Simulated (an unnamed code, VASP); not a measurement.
# ZrPb2O2 (2 units of ZrO2 (111) on Pb(111)): VASP beside the unnamed code

Aim: how closely do two programs agree when they are given the same cell, functional and k mesh?

Method: plane waves, with VASP 6.6.1 beside it; band structure at PBE with D3(BJ), in the unnamed code.

### 1. Starting point

The cell holds 10 atoms: 4 Pb, 4 O and 2 Zr. Its edges and angles: a = 3.585 Å, b = 3.585 Å, c = 32.582 Å, α = 90.0°, β = 90.0°, γ = 120.0°. Vacuum lies along c.

### 2. The unnamed code: band structure, PBE with D3(BJ)

The unnamed code runs on its default PAW (the set named soft_2) files.

Levels along a path test the potential and the projectors away from the mesh points.

input.yaml

```yaml
crystal:
  lattice:
    - [3.58503138, 0.0, 0.0]
    - [-1.79251569, 3.10472825, 0.0]
    - [0.0, 0.0, 32.58247104]
  atoms:
    - { symbol: Pb, position: [0.0, 0.0, 0.2595796709] }
    - { symbol: Pb, position: [0.66666667, 0.33333333, 0.3437185679] }
    - { symbol: Pb, position: [0.33333333, 0.66666667, 0.4310293944] }
    - { symbol: Pb, position: [0.0, 0.0, 0.5125871744] }
    - { symbol: O, position: [0.3333333333, 0.6666666667, 0.6002504153] }
    - { symbol: O, position: [0.6666666633, 0.3333333367, 0.6477312861] }
    - { symbol: O, position: [0.9999999933, 6.7e-09, 0.6896990511] }
    - { symbol: O, position: [0.3333333333, 0.6666666667, 0.7374972212] }
    - { symbol: Zr, position: [0.9999999933, 6.7e-09, 0.6245982111] }
    - { symbol: Zr, position: [0.6666666633, 0.3333333367, 0.7128758102] }
hamiltonian:
  xc: pbe
  pseudopotentials: { kind: paw }
  dispersion: d3bj
kpoints:
  mp_grid: { grid: [12, 12, 1] }
  band_path:
    path:
      - [0.0, 0.0, 0.0]
      - [0.03846, 0.0, 0.0]
      - [0.07692, 0.0, 0.0]
      - [0.15385, 0.0, 0.0]
      - [0.19231, 0.0, 0.0]
      - [0.26923, 0.0, 0.0]
      - [0.30769, 0.0, 0.0]
      - [0.34615, 0.0, 0.0]
      - [0.42308, 0.0, 0.0]
      - [0.46154, 0.0, 0.0]
      - [0.5, 0.0, 0.0]
      - [0.48718, 0.02564, 0.0]
      - [0.47436, 0.05128, 0.0]
      - [0.44872, 0.10256, 0.0]
      - [0.4359, 0.12821, 0.0]
      - [0.41026, 0.17949, 0.0]
      - [0.39744, 0.20513, 0.0]
      - [0.37179, 0.25641, 0.0]
      - [0.35897, 0.28205, 0.0]
      - [0.34615, 0.30769, 0.0]
      - [0.33333, 0.33333, 0.0]
      - [0.30769, 0.30769, 0.0]
      - [0.25641, 0.25641, 0.0]
      - [0.23077, 0.23077, 0.0]
      - [0.20513, 0.20513, 0.0]
      - [0.15385, 0.15385, 0.0]
      - [0.12821, 0.12821, 0.0]
      - [0.07692, 0.07692, 0.0]
      - [0.05128, 0.05128, 0.0]
      - [0.0, 0.0, 0.0]
    npoints: 1
scf:
  occupations: { method: fermi_dirac, width: 0.1 }
  n_extra_bands: 11
efield:
  axis: 3
  dipole_correction: true
  ramp_width: 0.04
output:
  forces: true
  eigenvalues: true
```

Started as:

```
$ dft run input.yaml --threads 4 --pin off --max-ram 9216MiB --backend cpu --events-out ev --progress --plain --runs-dir out
```

Numbers of over 12 decimals in the logs are rounded to 6 here.

Output:

```text
scf.n_extra_bands = 11 over 52 filled bands (N_el = 104.0): the run solves 63 bands
Engine: dft, aarch64-unknown-linux-gnu
Pseudopotentials: kind: paw
Pseudopotential: Pb, paw, valence charge 14, recommended cutoff 420 eV (normal), Pb.paw
Pseudopotential: O, paw, valence charge 6, recommended cutoff 420 eV (normal), O.paw
Pseudopotential: Zr, paw, valence charge 12, recommended cutoff 420 eV (normal), Zr.paw
Functional definition: PBE
  parameter kappa = 0.804
  parameter beta = 0.066725
  exchange = pbe_x(kappa = kappa, mu = beta*pi^2/3)
  correlation = pbe_c(beta = beta)
Crystal: 10 atoms, lattice volume = 362.661 Å³
Basis set: ecut = 420 eV, 6967 PW (Γ), exchange–correlation on 48×48×450 points (8 copies of the dense FFT grid, shifted against one another)
Bands: 63, of which v1, the nominal top of the filled ones, is band 52 counted from 1 (51 counted from 0)
Symmetry: 6 space group operations
Space group: P3m1 (ITA 156), of the structure as read, at distance tolerance 7.1e-5 Å
k-points: 19 of 144 (time reversal used)
Non-local potential: Pb, projectors of the file, l = 0: 2, l = 1: 2, l = 2: 2, l = 3: 2
Non-local potential: O, projectors of the file, l = 0: 2, l = 1: 2, l = 2: 1
Non-local potential: Zr, projectors of the file, l = 0: 3, l = 1: 2, l = 2: 2, l = 3: 2
PAW form: soft (Blöchl's): semilocal exchange-correlation on the pseudo side does not see the compensation charge
PAW one-centre angular grid: Pb, 590 points (default); XC on 64 Gauss nodes
PAW one-centre angular grid: O, 110 points (default); XC on 64 Gauss nodes
PAW one-centre angular grid: Zr, 590 points (default); XC on 64 Gauss nodes
Initial density: superposition of atomic densities (neutral atoms: chi_scale 0, normalization atom), corrected by the library's trained network
Initial wavefunctions: pseudopotential atomic-orbital guess
Functional: x = pbe(κ = 0.804, μ = 0.219515), c = pbe(β = 0.066725)
SCF iter   1: F=—  HF=-58274.497972 eV  |F-HF|=—  |Δ(HF+E_count)|=         —  Δρ=2.72e-3  dr2=5.11e-1  ethr=1.77e-3  p=-0.049 e·Å  D=-2.47e-2 V/Å  ΔV_dip=0.80 eV  dr2_dipole=2.30e-1  V_vac-E_F(+/−)=4.46/3.66 eV  ⟨swp⟩=8.5  Hψ=5574  notcnv=0  defer=3
efield: sawtooth ramp at fractional position 0.9785 (placed from the atoms, in the widest stretch of the axis that holds none; the zero of the levels goes with the place), width 0.0400; the density the first Hamiltonian is built on has a dipole p = -0.049 e·Å; the dipole correction subtracts the counter field D = -2.47e-2 V/Å, which shifts the + side's vacuum level by +0.80 eV against the − side's; the planar-averaged density in the ramp window peaks in size at 2.1e-5 e/Å³
preconditioner: auto → LDOS  [metal: Δε(μ)=0.017 eV  Ē_g=13.807 eV  σ=0.100 eV  W_gap=0.04  n_scr=76 (ndim 8)  ℏωp=18.3 eV  f_vac=0.428  D(μ)=2.38/eV (n_scr^D=10)  β→1.0]
SCF iter   2: F=—  HF=-58274.589846 eV  |F-HF|=—  |Δ(HF+E_count)|=   9.19e-2  Δρ=9.51e-3  dr2=9.38e-1  ethr=4.91e-4  p=0.030 e·Å  D=1.49e-2 V/Å  ΔV_dip=-0.48 eV  dr2_dipole=2.30e-1  V_vac-E_F(+/−)=3.43/3.91 eV  ⟨swp⟩=3.5  Hψ=2497  notcnv=0  defer=9
SCF iter   3: F=—  HF=-58274.503561 eV  |F-HF|=—  |Δ(HF+E_count)|=   8.63e-2  Δρ=5.14e-3  dr2=2.23e-1  ethr=4.91e-4  p=0.011 e·Å  D=5.55e-3 V/Å  ΔV_dip=-0.18 eV  dr2_dipole=2.57e-2  V_vac-E_F(+/−)=3.70/3.88 eV  ⟨swp⟩=2.4  Hψ=1504  notcnv=0  defer=6
SCF iter   4: F=—  HF=-58274.493099 eV  |F-HF|=—  |Δ(HF+E_count)|=   1.05e-2  Δρ=2.84e-3  dr2=1.67e-1  ethr=2.14e-4  p=0.044 e·Å  D=2.19e-2 V/Å  ΔV_dip=-0.71 eV  dr2_dipole=1.22e-1  V_vac-E_F(+/−)=3.24/3.95 eV  ⟨swp⟩=2.6  Hψ=2310  notcnv=0  defer=6
SCF iter   5: F=—  HF=-58274.470009 eV  |F-HF|=—  |Δ(HF+E_count)|=   2.31e-2  Δρ=9.04e-4  dr2=3.40e-2  ethr=1.60e-4  p=0.005 e·Å  D=2.69e-3 V/Å  ΔV_dip=-0.09 eV  dr2_dipole=1.90e-2  V_vac-E_F(+/−)=3.83/3.92 eV  ⟨swp⟩=2.4  Hψ=1896  notcnv=0  defer=6
SCF iter   6: F=—  HF=-58274.466368 eV  |F-HF|=—  |Δ(HF+E_count)|=   3.64e-3  Δρ=3.93e-4  dr2=8.38e-3  ethr=3.27e-5  p=-0.002 e·Å  D=-8.55e-4 V/Å  ΔV_dip=0.03 eV  dr2_dipole=5.40e-3  V_vac-E_F(+/−)=3.93/3.91 eV  ⟨swp⟩=1.9  Hψ=1259  notcnv=0  defer=6
SCF iter   7: F=—  HF=-58274.465168 eV  |F-HF|=—  |Δ(HF+E_count)|=   1.20e-3  Δρ=2.99e-4  dr2=1.91e-3  ethr=8.06e-6  p=-0.009 e·Å  D=-4.32e-3 V/Å  ΔV_dip=0.14 eV  dr2_dipole=9.86e-4  V_vac-E_F(+/−)=4.05/3.91 eV  ⟨swp⟩=2.0  Hψ=1404  notcnv=0  defer=6
SCF iter   8: F=—  HF=-58274.464768 eV  |F-HF|=—  |Δ(HF+E_count)|=   3.99e-4  Δρ=1.05e-4  dr2=6.59e-5  ethr=1.84e-6  p=-0.015 e·Å  D=-7.29e-3 V/Å  ΔV_dip=0.24 eV  dr2_dipole=3.56e-6  V_vac-E_F(+/−)=4.15/3.91 eV  ⟨swp⟩=2.0  Hψ=2025  notcnv=0  defer=5
SCF iter   9: F=—  HF=-58274.464585 eV  |F-HF|=—  |Δ(HF+E_count)|=   1.83e-4  Δρ=4.61e-5  dr2=1.60e-5  ethr=6.34e-8  p=-0.016 e·Å  D=-7.78e-3 V/Å  ΔV_dip=0.25 eV  dr2_dipole=7.08e-6  V_vac-E_F(+/−)=4.17/3.92 eV  ⟨swp⟩=2.2  Hψ=2079  notcnv=0  defer=5
SCF iter  10: F=—  HF=-58274.464586 eV  |F-HF|=—  |Δ(HF+E_count)|=   8.61e-7  Δρ=1.80e-5  dr2=9.23e-6  ethr=1.54e-8  p=-0.015 e·Å  D=-7.33e-3 V/Å  ΔV_dip=0.24 eV  dr2_dipole=4.32e-6  V_vac-E_F(+/−)=4.16/3.92 eV  ⟨swp⟩=2.0  Hψ=1613  notcnv=0  defer=5
SCF iter  11: F=—  HF=-58274.464585 eV  |F-HF|=—  |Δ(HF+E_count)|=   8.26e-7  Δρ=9.66e-6  dr2=2.64e-6  ethr=8.88e-9  p=-0.015 e·Å  D=-7.42e-3 V/Å  ΔV_dip=0.24 eV  dr2_dipole=1.32e-6  V_vac-E_F(+/−)=4.16/3.92 eV  ⟨swp⟩=1.8  Hψ=1238  notcnv=0  defer=5
SCF iter  12: F=—  HF=-58274.464585 eV  |F-HF|=—  |Δ(HF+E_count)|=   2.17e-7  Δρ=9.32e-6  dr2=3.63e-7  ethr=2.53e-9  p=-0.015 e·Å  D=-7.51e-3 V/Å  ΔV_dip=0.24 eV  dr2_dipole=2.91e-8  V_vac-E_F(+/−)=4.16/3.92 eV  ⟨swp⟩=2.0  Hψ=1575  notcnv=0  defer=5
SCF iter  13: F=-58274.464585 eV  HF=-58274.464585 eV  |F-HF|=6.85e-9  |Δ(HF+E_count)|=   5.01e-8  Δρ=1.11e-6  dr2=1.24e-8  ethr=9.62e-11  p=-0.015 e·Å  D=-7.52e-3 V/Å  ΔV_dip=0.25 eV  dr2_dipole=2.78e-9  V_vac-E_F(+/−)=4.16/3.92 eV  ⟨swp⟩=9.2  Hψ=6454  notcnv=0
SCF 1 converged in 13 iterations: F = -58274.464585 eV  dr2 = 1.24e-8
  greatest PAW one-centre occupation: 0.995 electrons in one spin orbital (limit 2), on the Zr atom at site 8 (counted from 0), in its partial waves of l = 0
NSCF: frozen V_eff on 30 k-points
efield: sawtooth ramp at fractional position 0.9785 (kept from the solve that this one continues, or follows in the run), width 0.0400; the density the first Hamiltonian is built on has a dipole p = -0.015 e·Å; the dipole correction subtracts the counter field D = -7.52e-3 V/Å, which shifts the + side's vacuum level by +0.25 eV against the − side's; the planar-averaged density in the ramp window peaks in size at 2.0e-6 e/Å³
SCF converged after 13 iterations
Free energy (F): -58274.464585 eV
Harris-Foulkes:  -58274.464585 eV  (|F-HF|=6.85e-9)
Internal energy: -58274.387301 eV  (E = F + TS)
E sigma→0 (E₀):  -58274.425943 eV
Entropy (-TS):   -0.077284 eV (-7.728 meV/atom)
Fermi energy:    4.356860 eV
Dipole field:    D = -0.007573 V/Å  (p = -0.015179 e·Å, saw-weighted, corrected)
Work function:   Φ+ = 4.1654 eV   Φ− = 3.9185 eV
Levels:          The Fermi level and band energies are counted from a zero that moves with the ramp; work functions are not
--- Per-component energies (eV) ---
  E_band       = -1116.277175
  E_kinetic    = 2520.140641
  E_local      = -103787.902709  (includes V_loc(G=0)·N_el)
  E_nonlocal   = 1740.806341
  E_hartree    = 50668.950554
  E_xc         = -1503.118553
  E_vxc        = -1290.202395  (∫ρ·V_xc dr)
  E_paw        = -48158.815270  (= ΣΔE_a)
  E_vpaw       = -1637.491910  (= ΣTr[D̂ρ^β])
  E_aug_tail   = 0.010136  (compensation charges beyond the density's cutoff)
  E_efield     = 0.000057  (sawtooth field / dipole correction)
  E_vefield    = 0.471325  (∫n·V_field dr)
  E_ewald      = 40248.135705
  E_disp       = -2.594202  (pairwise vdW)
  E_smearing   = -0.077284  (= −TS)
  E_closure    = 0.000000  (closes the sum)
  Σ components = -58274.464585   (vs F -58274.464585, Δ=0.00e0)
--- Forces (eV/Å), atoms counted from 1 ---
  atom   1  Pb     0.00000000     0.00000000    -0.02164964
  atom   2  Pb     0.00000000    -0.00000000    -0.03875587
  atom   3  Pb     0.00000000     0.00000000    -0.01013489
  atom   4  Pb     0.00000000    -0.00000000    -0.01182809
  atom   5  O      0.00000000    -0.00000000     0.04862670
  atom   6  O      0.00000000     0.00000000     0.01218468
  atom   7  O      0.00000000     0.00000000     0.02298764
  atom   8  O      0.00000000     0.00000000    -0.01904228
  atom   9  Zr     0.00000000    -0.00000000     0.04347707
  atom  10  Zr    -0.00000000     0.00000000    -0.02590492
  max |Σ_I F_I| component: 3.96e-5 eV/Å
--- Band table (eV; the first three rows and the last of 19) ---
  k-point 0: bands = [... 48 lower, 1.4615, 3.4350, 5.4500, 5.4500, 5.8559, 5.8559, 5.9577, 7.1234, ... 7 higher]
  k-point 1: bands = [... 48 lower, 1.5914, 3.5183, 5.4668, 5.4919, 5.8966, 5.9696, 6.0136, 7.1989, ... 7 higher]
  k-point 2: bands = [... 48 lower, 1.8956, 3.7198, 5.5411, 5.6488, 5.7156, 6.0059, 6.2055, 6.4492, ... 7 higher]
  k-point 18: bands = [... 48 lower, 2.0030, 2.0575, 2.2298, 2.9989, 3.0736, 3.4486, 4.3396, 4.3555, ... 7 higher]
```

The job ended after 29 s (4 threads of Arm Neoverse V1, shared host; peak memory 1.1 GiB; 1.9 min of CPU time).

(Part 1 of 2 ends here.)

[Lines on the potential files, build, host, timing and source positions are cut from VASP's logs without a mark.]

[Logs are printed without paths, hosts, clocks, repeated set-up lines and the standing remarks that a program may print on its own settings, such as how far it seeks lower states.]

[Hosts, paths, dates, database ids (printed as entryN), source tags and the programs' standing remarks are cut or masked in the printed files.]
